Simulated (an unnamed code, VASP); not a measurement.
# Cross-check of SnO2 between VASP and the unnamed code, part 2 of 2

One calculation is typed for both programs; each brings its own data sets. How far apart do they land? The cell is taken from a series of runs on this material, whose earlier steps may have relaxed, scaled, displaced or heated it; both programs get it as it stands.

VASP 6.6.1 and the unnamed code.

So far: Set-up; VASP: relaxation of cell and atoms, LDA.

## 3. The unnamed code: relaxation of cell and atoms, LDA

Level of this step: the unnamed code beside VASP: Kohn-Sham DFT, plane waves, LDA (unnamed code).

The unnamed code runs on its PAW soft_1 files.

The same cell, functional (in two slightly different forms), mesh and smearing now go to the unnamed code, which takes its cutoff from its data sets.

input.yaml reads:

```yaml
crystal:
  lattice:
    - [4.738, 0.0, 0.0]
    - [0.0, 4.738, 0.0]
    - [0.0, 0.0, 6.373]
  atoms:
    - { symbol: O, position: [0.3071, 0.3071, 0.0] }
    - { symbol: O, position: [0.3071, 0.3071, 0.5] }
    - { symbol: O, position: [0.1929, 0.8071, 0.25] }
    - { symbol: O, position: [0.1929, 0.8071, 0.75] }
    - { symbol: O, position: [0.6929, 0.6929, 0.0] }
    - { symbol: O, position: [0.6929, 0.6929, 0.5] }
    - { symbol: O, position: [0.8071, 0.1929, 0.25] }
    - { symbol: O, position: [0.8071, 0.1929, 0.75] }
    - { symbol: Sn, position: [0.0, 0.0, 0.0] }
    - { symbol: Sn, position: [0.0, 0.0, 0.5] }
    - { symbol: Sn, position: [0.5, 0.5, 0.25] }
    - { symbol: Sn, position: [0.5, 0.5, 0.75] }
kpoints:
  mp_grid: { grid: [6, 6, 4] }
hamiltonian:
  xc: lda
  pseudopotentials: { kind: paw, paw: { folder: soft_1 }, xc_functional: pbe }
scf:
  occupations: { method: gaussian, width: 0.02 }
output:
  forces: true
  stress: true
  eigenvalues: true
relax:
  adjacent_minimum: "off"
  f_tol: 0.004
  max_steps: 80
  cell: { stress_tol: 0.04 }
```

Run with:

```sh
$ dft run input.yaml --threads 8 --pin off --max-ram 20480MiB --backend cpu --events-out ev --progress --plain --runs-dir out
```

Numbers of over 12 decimals in the logs are rounded to 6 here.

What it wrote:

```text
Engine: dft, x86_64-unknown-linux-gnu
Pseudopotentials: kind: paw
Pseudopotential: O, paw, valence charge 6, recommended cutoff 420 eV (normal), soft_1/O.paw
Pseudopotential: Sn, paw, valence charge 14, recommended cutoff 420 eV (normal), soft_1/Sn.paw
Functional definition: SPW92
  exchange = slater_x
  correlation = pw_c
Crystal: 12 atoms, lattice volume = 143.065 Å³
Basis set: ecut = 420 eV, 2773 PW (Γ)
Bands: 64, of which v1, the nominal top of the filled ones, is band 52 counted from 1 (51 counted from 0)
Symmetry: 32 space group operations
Space group: P42/mnm (ITA 136), of the structure as read, at distance tolerance 5.2e-5 Å
k-points: 30 of 144
Non-local potential: O, projectors of the file, l = 0: 2, l = 1: 2, l = 2: 1
Non-local potential: Sn, projectors of the file, l = 0: 2, l = 1: 2, l = 2: 2, l = 3: 1
PAW form: soft (Blöchl's): semilocal exchange-correlation on the pseudo side does not see the compensation charge
PAW frozen core: O, regenerated for the run's functional, and the local potential with it (the file was generated under x = pbe(κ = 0.804, μ = 0.219515), c = pbe(β = 0.066725))
PAW frozen core: Sn, regenerated for the run's functional, and the local potential with it (the file was generated under x = pbe(κ = 0.804, μ = 0.219515), c = pbe(β = 0.066725))
PAW one-centre angular grid: O, 110 points (default); XC on 64 Gauss nodes
PAW one-centre angular grid: Sn, 590 points (default); XC on 64 Gauss nodes
Initial density: superposition of atomic densities (chi_scale 0.1, normalization cell, long waves kept (reshape's long-wave potential 0.00 eV rms))
Initial wavefunctions: pseudopotential atomic-orbital guess
Functional: x = slater, c = lda
SCF iter   1: F=—  HF=-27962.509710 eV  |F-HF|=—  |Δ(HF+E_count)|=         —  Δρ=6.92e-2  dr2=5.19e0  ethr=3.10e-3  ⟨swp⟩=6.1  Hψ=7486  notcnv=0  defer=19
preconditioner: auto → Resta (q_TF=auto, 2.587 Å⁻¹)  ε∞=3.5  [insulator: Δε(μ)=1.575 eV  Ē_g=19.946 eV  σ=0.020 eV  W_gap=1.00  n_scr=36 (ndim 8)  ℏωp=31.7 eV  f_vac=0.000  D(μ)=0.00/eV (n_scr^D=0)  ε∞_Penn≈3.5]
SCF iter   2: F=—  HF=-27961.428769 eV  |F-HF|=—  |Δ(HF+E_count)|=    1.08e0  Δρ=3.47e-2  dr2=1.29e0  ethr=3.10e-3  ⟨swp⟩=3.0  Hψ=3946  notcnv=0  defer=202
SCF iter   3: F=—  HF=-27961.077448 eV  |F-HF|=—  |Δ(HF+E_count)|=   3.51e-1  Δρ=4.87e-3  dr2=2.97e-2  ethr=1.24e-3  ⟨swp⟩=2.4  Hψ=2888  notcnv=0  defer=202
SCF iter   4: F=—  HF=-27961.074816 eV  |F-HF|=—  |Δ(HF+E_count)|=   2.63e-3  Δρ=9.39e-4  dr2=8.12e-4  ethr=2.85e-5  ⟨swp⟩=2.9  Hψ=3135  notcnv=0  defer=202
SCF iter   5: F=—  HF=-27961.075022 eV  |F-HF|=—  |Δ(HF+E_count)|=   2.06e-4  Δρ=1.94e-4  dr2=4.66e-5  ethr=7.81e-7  ⟨swp⟩=2.1  Hψ=2511  notcnv=0  defer=202
SCF iter   6: F=—  HF=-27961.075013 eV  |F-HF|=—  |Δ(HF+E_count)|=   9.10e-6  Δρ=5.97e-5  dr2=4.16e-6  ethr=4.48e-8  ⟨swp⟩=2.0  Hψ=2832  notcnv=0  defer=202
SCF iter   7: F=—  HF=-27961.075011 eV  |F-HF|=—  |Δ(HF+E_count)|=   1.55e-6  Δρ=1.04e-5  dr2=1.50e-7  ethr=4.00e-9  ⟨swp⟩=2.1  Hψ=3246  notcnv=0  defer=202
SCF iter   8: F=-27961.075011 eV  HF=-27961.075011 eV  |F-HF|=3.64e-12  |Δ(HF+E_count)|=   5.80e-9  Δρ=1.61e-6  dr2=3.75e-9  ethr=9.62e-11  ⟨swp⟩=13.2  Hψ=8710  notcnv=0
SCF 1 converged in 8 iterations: F = -27961.075011 eV  dr2 = 3.75e-9
  greatest PAW one-centre occupation: 0.997 electrons in one spin orbital (limit 2), on the Sn atom at site 11 (counted from 0), in its partial waves of l = 2
relax step   1: F+E_penalty+E_count = -27961.07501145 eV  Δ(F+E_penalty+E_count) = +0.000e0 eV  max|allowed force component| = 1.038e-1 eV/Å  Δτ_max = 0.0000 Å  P = -1.045 GPa  Ω = 143.065 Å³  (8 SCF iters, dr2 threshold 1.00e-7 eV, accepted)
[...]
relax step   6: F+E_penalty+E_count = -27961.08359123 eV  Δ(F+E_penalty+E_count) = -1.614e-4 eV  max|allowed force component| = 1.233e-5 eV/Å  Δτ_max = 0.0002 Å  P = -0.001 GPa  Ω = 142.093 Å³  energy of the carried Pulay correction = +1.491e-4 eV  (4 SCF iters, dr2 threshold 1.35e-8 eV, accepted)
[...]
relax step   7: F+E_penalty+E_count = -27961.08347337 eV  Δ(F+E_penalty+E_count) = +1.179e-4 eV  max|allowed force component| = 2.181e-5 eV/Å  Δτ_max = 0.0000 Å  P = -0.002 GPa  Ω = 142.093 Å³  stress off target by 2.06e-3 GPa  SCF on the basis re-selected at this cell (its energy is not comparable with the rows above)  (4 SCF iters)
basis re-selected at this cell: Δ(F+E_penalty+E_count) = +1.179e-4 eV, ΔP = -0.001 GPa vs the last step (what re-selecting the basis moved, of the pressure what is left beyond the Pulay correction that the steps carried, after the strain that the cell walked since its last selection, with what the two solves' SCF thresholds leave and, on support functions, any second-order correction that the steps lacked; it is no m [...]
SCF converged after 4 iterations
Free energy (F): -27961.083473 eV
Harris-Foulkes:  -27961.083473 eV  (|F-HF|=1.09e-11)
Internal energy: -27961.083473 eV  (E = F + TS)
E sigma→0 (E₀):  -27961.083473 eV
Fermi energy:    9.895361 eV
--- Per-component energies (eV) ---
  E_band       = -247.825379
  E_kinetic    = 2034.889644
  E_local      = -6306.368044  (includes V_loc(G=0)·N_el)
  E_nonlocal   = 1037.117548
  E_hartree    = 2858.524463
  E_xc         = -1060.176158
  E_vxc        = -1046.553585  (∫ρ·V_xc dr)
  E_paw        = -18135.838179  (= ΣΔE_a)
  E_vpaw       = -1683.967992  (= ΣTr[D̂ρ^β])
  E_aug_tail   = 0.008006  (compensation charges beyond the density's cutoff)
  E_ewald      = -8391.715688
  E_core_change = 2.474936  (= ΣΔE_core)
  E_smearing   = -0.000000  (= −TS)
  E_closure    = -0.000000  (closes the sum)
  Σ components = -27961.083473   (vs F -27961.083473, Δ=0.00e0)
--- Forces (eV/Å), atoms counted from 1 ---
  atom   1  O     -0.00002181    -0.00002181    -0.00000000
  atom   2  O     -0.00002181    -0.00002181    -0.00000000
  atom   3  O      0.00002181    -0.00002181    -0.00000000
  atom   4  O      0.00002181    -0.00002181    -0.00000000
  atom   5  O      0.00002181     0.00002181     0.00000000
  atom   6  O      0.00002181     0.00002181     0.00000000
  atom   7  O     -0.00002181     0.00002181     0.00000000
  atom   8  O     -0.00002181     0.00002181     0.00000000
  atom   9  Sn     0.00000000     0.00000000    -0.00000000
  atom  10  Sn     0.00000000     0.00000000    -0.00000000
  atom  11  Sn    -0.00000000     0.00000000     0.00000000
  atom  12  Sn    -0.00000000     0.00000000     0.00000000
  max |Σ_I F_I| component: 5.20e-18 eV/Å
--- Stress (GPa, compression-positive) ---
       -0.002064      -0.000000      -0.000000
        0.000000      -0.002064       0.000000
       -0.000000       0.000000      -0.001161
  P = ⅓ Tr σ = -0.0018 GPa (-0.018 kbar)
--- Band table (eV; the first three rows and the last of 30) ---
  k-point 0: bands = [... 48 lower, 8.0375, 8.5021, 8.5021, 9.3033, 10.4874, 15.2735, 15.3707, 15.3707, ... 8 higher]
  k-point 1: bands = [... 48 lower, 8.2159, 8.5374, 8.5374, 9.1664, 11.4475, 14.4074, 15.5956, 15.9912, ... 8 higher]
  k-point 2: bands = [... 48 lower, 8.4357, 8.4357, 8.7799, 8.7799, 13.0429, 13.0429, 16.0746, 16.0746, ... 8 higher]
  k-point 29: bands = [... 48 lower, 8.4247, 8.4247, 8.4247, 8.4247, 14.3240, 14.3240, 14.3240, 14.3240, ... 8 higher]
--- Relaxed structure (5 steps of the walk, 5 accepted, 2 SCFs on fresh bases) ---
  F+E_penalty+E_count = -27961.08347337 eV   max|allowed force component| = 2.181e-5 eV/Å   (the final SCF, on the basis selected at the relaxed cell)
  cell:  # Å, volume = 142.0925 Å³
    - [4.720186, 0, 0]
    - [0, 4.720186, 0]
    - [0, 0, 6.377539]
  atoms:
    - { symbol: O, position: [0.306075, 0.306075, 0] }
    - { symbol: O, position: [0.306075, 0.306075, 0.5] }
    - { symbol: O, position: [0.193925, 0.806075, 0.25] }
    - { symbol: O, position: [0.193925, 0.806075, 0.75] }
    - { symbol: O, position: [0.693925, 0.693925, 0] }
    - { symbol: O, position: [0.693925, 0.693925, 0.5] }
    - { symbol: O, position: [0.806075, 0.193925, 0.25] }
    - { symbol: O, position: [0.806075, 0.193925, 0.75] }
    - { symbol: Sn, position: [0, 0, 0] }
    - { symbol: Sn, position: [0, 0, 0.5] }
    - { symbol: Sn, position: [0.500000, 0.500000, 0.25] }
    - { symbol: Sn, position: [0.500000, 0.500000, 0.75] }
```

Run time: 26 s. Hardware: 8 threads of Intel Xeon at 2.70GHz, shared host; peak memory 0.81 GiB.

## 4. Differences

Known differences besides the potentials themselves: the cutoff is 420 eV in the unnamed code and 600 eV in VASP; VASP's log shows a relativistic correction to its local exchange, the unnamed code's none; the unnamed code adds a Pulay correction to the stress that steers its cell, VASP none. Total energies have different zeros and are not compared.

Both answers:

| quantity | unnamed code | VASP | difference |
| --- | --- | --- | --- |
| volume (Å³) | 142.09 | 142.70 | -0.42 % |
| edge a after relaxation, in the typed setting (Å) | 4.720 | 4.726 | -0.12 % |
| edge c after relaxation, in the typed setting (Å) | 6.378 | 6.389 | -0.19 % |

## 5. What came out

```
difference in volume (relaxation of cell and atoms, LDA) : -0.42 %
```

In words: The difference in volume is -0.42 % (relaxation of cell and atoms, LDA), within the 1.2 % picked in this series as the mark of a large difference, as far as the stopping tolerances let one tell. Such differences can come from data sets, numerical settings and the points named under the comparisons, not from the functional's error against experiment.

[Lines on the potential files, build, host, timing and source positions are cut from VASP's logs without a mark.]

[Logs are printed without paths, hosts, clocks, repeated set-up lines and the standing remarks that a program may print on its own settings, such as how far it seeks lower states.]

[Hosts, paths, dates, database ids (printed as entryN), source tags and the programs' standing remarks are cut or masked in the printed files.]

[VASP runs that did not converge can be left out without a line of their own.]
